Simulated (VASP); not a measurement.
Computed with PBE GGA, VASP's PBE PAW potentials (set 64) (plane waves; VASP 6.6.1).

The input files of a VASP run:

**INCAR**
```
ALGO=Normal
EDIFF=1E-6
ENCUT=175
GGA=PE
ISIF=2
ISMEAR=1
LASPH=.TRUE.
LCHARG=.FALSE.
LMAXMIX=6
LREAL=.FALSE.
LWAVE=.FALSE.
NELM=100
PREC=Accurate
SIGMA=0.1
SYSTEM=HgPd
```

File POSCAR:
```
HgPd
1
    3.0613900000     0.0000000000     0.0000000000
    0.0000000000     3.0613900000     0.0000000000
    0.0000000000     0.0000000000     3.7747700000
Hg Pd
1 1
Direct
  0.0000000000   0.0000000000   0.0000000000
  0.5000000000   0.5000000000   0.5000000000
```

File KPOINTS:
```
Regular mesh
0
Gamma
11 11 9
```

POTCAR, in this order: Hg Pd (PBE.64 set). Program: vasp_std.

What VASP printed:

OSZICAR:
```
       N       E                     dE             d eps       ncg     rms          rms(c)
DAV:   1     0.446433859842E+02    0.44643E+02   -0.66400E+03  3730   0.589E+02
DAV:   2    -0.540766471196E+01   -0.50051E+02   -0.48466E+02  3619   0.164E+02
DAV:   3    -0.573756737067E+01   -0.32990E+00   -0.32972E+00  3661   0.134E+01
DAV:   4    -0.573828517157E+01   -0.71780E-03   -0.71779E-03  3724   0.615E-01
DAV:   5    -0.573828963561E+01   -0.44640E-05   -0.44644E-05  3752   0.468E-02    0.129E+01
DAV:   6    -0.504186890185E+01    0.69642E+00   -0.14590E+00  3647   0.143E+01    0.518E+00
DAV:   7    -0.498631816268E+01    0.55551E-01   -0.22478E-01  3724   0.496E+00    0.150E+00
DAV:   8    -0.498477237662E+01    0.15458E-02   -0.11331E-02  3612   0.962E-01    0.124E-01
DAV:   9    -0.498471284719E+01    0.59529E-04   -0.29364E-04  3465   0.185E-01    0.691E-02
DAV:  10    -0.498472181229E+01   -0.89651E-05   -0.23578E-05  3745   0.426E-02    0.342E-02
DAV:  11    -0.498472765784E+01   -0.58455E-05   -0.44855E-06  3717   0.159E-02    0.370E-03
DAV:  12    -0.498472762764E+01    0.30200E-07   -0.23543E-07  1687   0.476E-03
   1 F= -.49847276E+01 E0= -.49846172E+01  d E =-.331251E-03
```

OUTCAR:
```
------------------------ aborting loop because EDIFF is reached ----------------------------------------
  FORCE on cell =-STRESS in cart. coord.  units (eV):
  Direction    XX          YY          ZZ          XY          YZ          ZX
  --------------------------------------------------------------------------------------
  Total      -25.7092017    -25.7092017    -25.3652233      0.0000000      0.0000000      0.0000000
  in kB    -1164.3173269  -1164.3173269  -1148.7392480      0.0000000      0.0000000      0.0000000
  external PRESSURE =   -1159.1246339 kB  Pullay stress =       0.0000000 kB
  volume of cell :       35.38
      direct lattice vectors                 reciprocal lattice vectors
     3.061390000  0.000000000  0.000000000     0.326649006  0.000000000  0.000000000
     0.000000000  3.061390000  0.000000000     0.000000000  0.326649006  0.000000000
     0.000000000  0.000000000  3.774770000     0.000000000  0.000000000  0.264916803
 POSITION                                       TOTAL-FORCE (eV/Angst)
 -----------------------------------------------------------------------------------
      0.00000      0.00000      0.00000         0.000000      0.000000      0.000000
      1.53069      1.53069      1.88739         0.000000      0.000000      0.000000
 -----------------------------------------------------------------------------------
    total drift:                                0.000000     -0.000000     -0.000000
  FREE ENERGIE OF THE ION-ELECTRON SYSTEM (eV)
  ---------------------------------------------------
  free  energy   TOTEN  =        -4.9847276276 eV

  energy  without entropy=       -4.9843963766  energy(sigma->0) =       -4.98461721
```
(Selected blocks of OUTCAR.)

At this cut-off the stress carries a Pulay error, which pulls relaxed volumes low.

The structure comes from a computed database's HgPd entry (P4/mmm); how it stands against other phases isn't given here. The cell was not relaxed at this level. The run is one of a series of settings (ENCUT = 175 against the base run), some of them coarse on purpose.
